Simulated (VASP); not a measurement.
Here is a VASP 6.6.1 calculation.

INCAR

```
PREC = Accurate ; ENCUT = 520
EDIFF = 1E-7 ; ISMEAR = 1
SIGMA = 0.15 ; LREAL = Auto
LASPH = True ; NELM = 100
ALGO = Fast ; ISIF = 2
LWAVE = False ; LCHARG = False
GGA = PE ; NBANDS = 66
```

The input KPOINTS:

```
regular mesh
0
Gamma
  4 4 1
```

File POSCAR:

```
Na3Ca5H3Se5
1.0
   -3.7006140000     -0.0116070000      0.0127600000
   -1.8402550000      3.3778100000      0.0358020000
    0.0926430000     -0.2466630000    -28.3387100000
Na H Ca Se
3 3 5 5
Direct
    0.2047854575      0.7029073253      0.9773717488
    0.7341562686      0.4111908324      0.8979626203
    0.5500934810      0.0455937115      0.8057672187
    0.4834689688      0.1048858479      0.9457999036
    0.2374528543      0.6371747279      0.8472128064
    0.7807354711      0.4320021487      0.7933219870
    0.2324068136      0.7890592312      0.6441404499
    0.8749351257      0.4158090167      0.4908497940
    0.5848840438      0.0240279130      0.3347319044
    0.2573331432      0.6902862168      0.1964454345
    0.8445121314      0.3802463308      0.0581871071
    0.9665351320      0.3203342601      0.7214162393
    0.5207308110      0.1255963272      0.5547747630
    0.2317522698      0.7473410546      0.4234082096
    0.8540424288      0.3850956237      0.2642349202
    0.6042388452      0.0222050043      0.1230702834
```

Potentials or basis: VASP PAW PBE potentials, release 64 (Na_pv, H, Ca_sv, Se).

Launch:

```sh
$ cat potpaw_PBE.64/Na_pv/POTCAR potpaw_PBE.64/H/POTCAR potpaw_PBE.64/Ca_sv/POTCAR potpaw_PBE.64/Se/POTCAR > POTCAR
$ mpirun -np 1 vasp_std > vasp.out
```

Problem. What does it give for the pressure?

Solution. 2.1 GPa.

Problem. Predict the band gap on the k mesh.

Solution. None (metal or under the smearing width).

Problem. Predict the largest force.

Solution. 1.621 eV/Å.

Stress tensor (GPa, compression positive):
```
 7.05 -0.24 -0.03
-0.24  5.13  0.14
-0.03  0.14 -5.95
```

Caveat: the k mesh is coarse (spacing up to 0.48 Å⁻¹), so the values aren't converged.

The PBE single point behind this (16 atoms in its input) needed 12 min of wall time on one MPI rank of Intel Xeon Platinum 8488C (Sapphire Rapids). The host was shared with other jobs, which can slow a run.
